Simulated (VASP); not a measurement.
C at a quarter monolayer on a four-layer 2×2 slab of Zn (hcp) (0 0 0 1), all atoms relaxed, without spin polarisation. The best site is the lower of the two listed. All values below come from PBE GGA, VASP's PBE PAW potentials (set 64) (plane waves; VASP). Run with PREC = Normal, EDIFF = 1E-5, 400 eV cut-off, 6×6×1 Γ-centred mesh, first-order Methfessel-Paxton smearing of 0.10 eV, potentials Zn C.

```csv
starting site,energy above the best site (eV),Zn neighbours at the end,shortest bond to Zn (Å),height above the top layer (Å),change of the top face's work function (eV)
hcp,0.00,[?],[?],[?],[?]
bridge,0.02,4,2.00,0.77,+0.76
```

Problem. What belongs in the gaps?

Solution. 
- hcp, Zn neighbours at the end: 3
- hcp, shortest bond to Zn (Å): 1.93
- hcp, height above the top layer (Å): 1.10
- hcp, change of the top face's work function (eV): +1.79

Runs of the series that failed, ran out of time, didn't relax or are held back are left out.
